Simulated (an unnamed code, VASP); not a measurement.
# Li2SnSb2 in two plane-wave programs, part 2 of 2

Aim: how closely do two programs agree when they are given the same cell, functional and k mesh? The cell is invented: As first built, before any earlier steps moved the atoms or strained the cell (in the runner's words): Sb for N, Sn for Hf in the Li2HfN2 structure of space group P-3m1. It may not be a known or stable phase. The cell is taken from a series of runs on this material, whose earlier steps may have relaxed, scaled, displaced or heated it; both programs get it as it stands.

VASP 6.6.1 and the unnamed code.

So far: Starting point; VASP: relaxation of cell and atoms, LDA.

### Step 3. The unnamed code: relaxation of cell and atoms, LDA

Level of this step: the unnamed code beside VASP: Kohn-Sham DFT, plane waves, LDA (unnamed code).

The unnamed code runs on its default PAW (the set named soft_2) files.

The same cell, functional (in two slightly different forms), mesh and smearing now go to the unnamed code, which takes its cutoff from its data sets.

input.yaml

```yaml
crystal:
  lattice:
    - [3.5042378649, 0.0, 0.0]
    - [-1.7521189324, 3.0347590119, 0.0]
    - [0.0, 0.0, 5.8711329813]
  atoms:
    - { symbol: Li, position: [0.6666666667, 0.3333333333, 0.38278857] }
    - { symbol: Li, position: [0.3333333333, 0.6666666667, 0.61721143] }
    - { symbol: Sn, position: [0.0, 0.0, 0.0] }
    - { symbol: Sb, position: [0.6666666667, 0.3333333333, 0.77938486] }
    - { symbol: Sb, position: [0.3333333333, 0.6666666667, 0.22061514] }
kpoints:
  mp_grid: { grid: [8, 8, 4] }
scf:
  occupations: { method: gaussian, width: 0.03 }
hamiltonian:
  xc: lda
output:
  forces: true
  stress: true
relax:
  f_tol: 0.02
  max_steps: 60
  cell: {}
```

The run is started by

```
> dft run input.yaml --threads 2 --pin off --max-ram 4096MiB --backend cpu --events-out ev --progress --plain --runs-dir out
```

Numbers of over 12 decimals in the logs are rounded to 6 here.

The log of the run:

```text
Engine: dft, aarch64-unknown-linux-gnu
Pseudopotentials: kind: paw
Pseudopotential: Li, paw, valence charge 3, recommended cutoff 420 eV (normal), Li.paw
Pseudopotential: Sn, paw, valence charge 14, recommended cutoff 420 eV (normal), Sn.paw
Pseudopotential: Sb, paw, valence charge 15, recommended cutoff 420 eV (normal), Sb.paw
Functional definition: SPW92
  exchange = slater_x
  correlation = pw_c
Crystal: 5 atoms, lattice volume = 62.437 Å³
Basis set: ecut = 420 eV, 1237 PW (Γ)
Bands: 30, of which v1, the nominal top of the filled ones, is band 25 counted from 1 (24 counted from 0)
Symmetry: 12 space group operations
Space group: P-3m1 (ITA 164), of the structure as read, at distance tolerance 4.0e-5 Å
k-points: 35 of 256
Non-local potential: Li, projectors of the file, l = 0: 3, l = 1: 2, l = 2: 1
Non-local potential: Sn, projectors of the file, l = 0: 2, l = 1: 2, l = 2: 2, l = 3: 2
Non-local potential: Sb, projectors of the file, l = 0: 2, l = 1: 2, l = 2: 2, l = 3: 2
PAW form: soft (Blöchl's): semilocal exchange-correlation on the pseudo side does not see the compensation charge
PAW frozen core: Sn, regenerated for the run's functional, and the local potential with it (the file was generated under x = pbe(κ = 0.804, μ = 0.219515), c = pbe(β = 0.066725))
PAW frozen core: Sb, regenerated for the run's functional, and the local potential with it (the file was generated under x = pbe(κ = 0.804, μ = 0.219515), c = pbe(β = 0.066725))
PAW one-centre angular grid: Li, 110 points (default); XC on 64 Gauss nodes
PAW one-centre angular grid: Sn, 590 points (default); XC on 64 Gauss nodes
PAW one-centre angular grid: Sb, 590 points (default); XC on 64 Gauss nodes
Initial density: superposition of atomic densities (neutral atoms: chi_scale 0, normalization atom), corrected by the library's trained network
Initial wavefunctions: pseudopotential atomic-orbital guess
Functional: x = slater, c = lda
SCF iter   1: F=—  HF=-18943.342965 eV  |F-HF|=—  |Δ(HF+E_count)|=         —  Δρ=1.33e-2  dr2=1.89e-1  ethr=1.77e-3  ⟨swp⟩=9.0  Hψ=5492  notcnv=0
preconditioner: auto → Kerker (q_TF=auto, 2.629 Å⁻¹)  [metal: Δε(μ)=0.010 eV  Ē_g=23.982 eV  σ=0.030 eV  W_gap=0.18  n_scr=22 (ndim 8)  ℏωp=31.9 eV  f_vac=0.000  D(μ)=4.41/eV (n_scr^D=36)]
SCF iter   2: F=—  HF=-18943.309573 eV  |F-HF|=—  |Δ(HF+E_count)|=   3.34e-2  Δρ=7.19e-3  dr2=6.58e-2  ethr=3.78e-4  ⟨swp⟩=2.1  Hψ=1475  notcnv=0  defer=25
SCF iter   3: F=—  HF=-18943.295549 eV  |F-HF|=—  |Δ(HF+E_count)|=   1.40e-2  Δρ=1.56e-3  dr2=5.34e-3  ethr=1.32e-4  ⟨swp⟩=2.1  Hψ=1257  notcnv=0  defer=26
SCF iter   4: F=—  HF=-18943.294629 eV  |F-HF|=—  |Δ(HF+E_count)|=   9.20e-4  Δρ=4.21e-4  dr2=9.24e-5  ethr=1.07e-5  ⟨swp⟩=2.0  Hψ=1341  notcnv=0  defer=26
SCF iter   5: F=—  HF=-18943.294608 eV  |F-HF|=—  |Δ(HF+E_count)|=   2.08e-5  Δρ=1.10e-4  dr2=7.45e-6  ethr=1.85e-7  ⟨swp⟩=2.0  Hψ=1485  notcnv=0  defer=26
SCF iter   6: F=—  HF=-18943.294606 eV  |F-HF|=—  |Δ(HF+E_count)|=   2.32e-6  Δρ=2.85e-5  dr2=6.79e-7  ethr=1.49e-8  ⟨swp⟩=2.3  Hψ=1871  notcnv=0  defer=26
SCF iter   7: F=-18943.294606 eV  HF=-18943.294606 eV  |F-HF|=3.54e-8  |Δ(HF+E_count)|=   2.18e-7  Δρ=6.09e-6  dr2=4.60e-8  ethr=2.00e-10  ⟨swp⟩=5.0  Hψ=3946  notcnv=0
SCF 1 converged in 7 iterations: F = -18943.294606 eV  dr2 = 4.60e-8
  greatest PAW one-centre occupation: 1.001 electrons in one spin orbital (limit 2), on the Li atom at site 1 (counted from 0), in its partial waves of l = 0
relax step   1: F+E_penalty+E_count = -18943.29460576 eV  Δ(F+E_penalty+E_count) = +0.000e0 eV  max|allowed force component| = 8.725e0 eV/Å  Δτ_max = 0.0000 Å  P = +123.227 GPa  Ω = 62.437 Å³  (7 SCF iters, dr2 threshold 1.00e-7 eV, accepted)
[...]
relax step  14: F+E_penalty+E_count = -18955.56728957 eV  Δ(F+E_penalty+E_count) = -3.167e-2 eV  max|allowed force component| = 2.764e-2 eV/Å  Δτ_max = 0.0235 Å  P = -0.681 GPa  Ω = 118.566 Å³  energy of the carried Pulay correction = -2.569e-3 eV  (6 SCF iters, dr2 threshold 5.00e-7 eV, accepted)
[...]
relax step  15: F+E_penalty+E_count = -18955.57266443 eV  Δ(F+E_penalty+E_count) = -5.375e-3 eV  max|allowed force component| = 6.637e-3 eV/Å  Δτ_max = 0.0093 Å  P = -0.049 GPa  Ω = 116.777 Å³  energy of the carried Pulay correction = -2.182e-3 eV  (5 SCF iters, dr2 threshold 5.00e-7 eV, accepted)
[...]
relax step  16: F+E_penalty+E_count = -18955.57271753 eV  Δ(F+E_penalty+E_count) = -5.309e-5 eV  max|allowed force component| = 3.781e-3 eV/Å  Δτ_max = 0.0015 Å  P = -0.001 GPa  Ω = 116.662 Å³  energy of the carried Pulay correction = -2.157e-3 eV  (5 SCF iters, dr2 threshold 8.14e-9 eV, accepted)
[...]
relax step  17: F+E_penalty+E_count = -18955.57441856 eV  Δ(F+E_penalty+E_count) = -1.701e-3 eV  max|allowed force component| = 3.280e-3 eV/Å  Δτ_max = 0.0000 Å  P = -0.015 GPa  Ω = 116.662 Å³  stress off target by 2.06e-2 GPa  SCF on the basis re-selected at this cell (its energy is not comparable with the rows above)  (5 SCF iters)
basis re-selected at this cell: Δ(F+E_penalty+E_count) = -1.701e-3 eV, ΔP = -0.014 GPa vs the last step (what re-selecting the basis moved, of the pressure what is left beyond the Pulay correction that the steps carried, after the strain that the cell walked since its last selection, with what the two solves' SCF thresholds leave and, on support functions, any second-order correction that the steps lacked; it is no measure of the basis error at this ecutwfc). The dense FFT grid was sized anew with the basis: this SCF ran on 30×30×54 points, the steps before it on 30×30×50, so part of this shift can come from that change (see relax.cell in the input reference). [rest of the remark cut]
SCF converged after 5 iterations
Free energy (F): -18955.574419 eV
Harris-Foulkes:  -18955.574419 eV  (|F-HF|=2.91e-11)
Internal energy: -18955.573635 eV  (E = F + TS)
E sigma→0 (E₀):  -18955.574027 eV
Entropy (-TS):   -0.000784 eV (-0.157 meV/atom)
Fermi energy:    7.500995 eV
--- Per-component energies (eV) ---
  E_band       = -652.787879
  E_kinetic    = 651.625872
  E_local      = -5039.637824  (includes V_loc(G=0)·N_el)
  E_nonlocal   = 640.362260
  E_hartree    = 2395.106095
  E_xc         = -676.711411
  E_vxc        = -322.043131  (∫ρ·V_xc dr)
  E_paw        = -12887.818069  (= ΣΔE_a)
  E_vpaw       = -1373.307070  (= ΣTr[D̂ρ^β])
  E_aug_tail   = 0.000019  (compensation charges beyond the density's cutoff)
  E_ewald      = -4040.043121
  E_core_change = 1.542545  (= ΣΔE_core)
  E_smearing   = -0.000784  (= −TS)
  E_closure    = 0.000000  (closes the sum)
  Σ components = -18955.574419   (vs F -18955.574419, Δ=0.00e0)
--- Forces (eV/Å), atoms counted from 1 ---
  atom   1  Li     0.00000000     0.00000000    -0.00004423
  atom   2  Li    -0.00000000    -0.00000000     0.00004423
  atom   3  Sn    -0.00000000     0.00000000     0.00000000
  atom   4  Sb    -0.00000000     0.00000000    -0.00327990
  atom   5  Sb     0.00000000    -0.00000000     0.00327990
  max |Σ_I F_I| component: 1.16e-17 eV/Å
--- Stress (GPa, compression-positive) ---
       -0.020620      -0.000000      -0.000000
       -0.000000      -0.020620       0.000000
       -0.000000       0.000000      -0.003616
  P = ⅓ Tr σ = -0.0150 GPa (-0.150 kbar)
--- Relaxed structure (15 steps of the walk, 14 accepted, 2 SCFs on fresh bases) ---
  F+E_penalty+E_count = -18955.57441856 eV   max|allowed force component| = 3.280e-3 eV/Å   (the final SCF, on the basis selected at the relaxed cell)
  cell:  # Å, volume = 116.6619 Å³
    - [4.224176, -3.479832913799076e-11, 0]
    - [-2.112088, 3.658244, 0]
    - [0, 0, 7.549437]
  atoms:
    - { symbol: Li, position: [0.666667, 0.333333, 0.401828] }
    - { symbol: Li, position: [0.333333, 0.666667, 0.598172] }
    - { symbol: Sn, position: [0, 0, 0] }
    - { symbol: Sb, position: [0.666667, 0.333333, 0.771040] }
    - { symbol: Sb, position: [0.333333, 0.666667, 0.228960] }
```

It took 31 s on 2 threads of Arm Neoverse V2, shared host; peak memory 0.45 GiB.

Reading the cycles: dr2 is the Hartree energy of the density residual (eV), the measure of convergence; HF is the Harris–Foulkes estimate of the energy, which meets the free energy F at convergence.

### Step 4. Differences

Known differences besides the potentials themselves: the two LDA forms differ slightly; the data sets hold 50 valence electrons in the unnamed code (on its default PAW (the set named soft_2) files) and 30 in VASP; the cutoff is 420 eV in the unnamed code and 600 eV in VASP; VASP's log shows a relativistic correction to its local exchange, the unnamed code's none; the unnamed code adds a Pulay correction to the stress that steers its cell, VASP none. Total energies have different zeros and are not compared.

The two programs side by side:

```
                                         quantity  unnamed   VASP  difference
                                      volume (Å³)  116.66  114.01     +2.33 %
edge a after relaxation, in the typed setting (Å)   4.224   4.207     +0.42 %
edge c after relaxation, in the typed setting (Å)   7.549   7.440     +1.48 %
```

### Step 5. Results

```yaml
difference_in_volume_relaxation_of_cell_and_atoms_lda: 2.3 %
```

What this shows: The difference in volume is 2.3 % (relaxation of cell and atoms, LDA), beyond the 1.2 % picked in this series as the mark of a large difference, as far as the stopping tolerances let one tell. The data sets hold unlike numbers of valence electrons (50 in the unnamed code and 30 in VASP), so part of the differences may come from the potentials. What causes the difference of the relaxation of cell and atoms, LDA pair stays open here. Such differences can come from data sets, numerical settings and the points named under the comparisons, not from the functional's error against experiment.

[Lines on the potential files, build, host, timing and source positions are cut from VASP's logs without a mark.]

[Logs are printed without paths, hosts, clocks, repeated set-up lines and the standing remarks that a program may print on its own settings, such as how far it seeks lower states.]

[Hosts, paths, dates, database ids (printed as entryN), source tags and the programs' standing remarks are cut or masked in the printed files.]

[VASP runs that did not converge can be left out without a line of their own.]
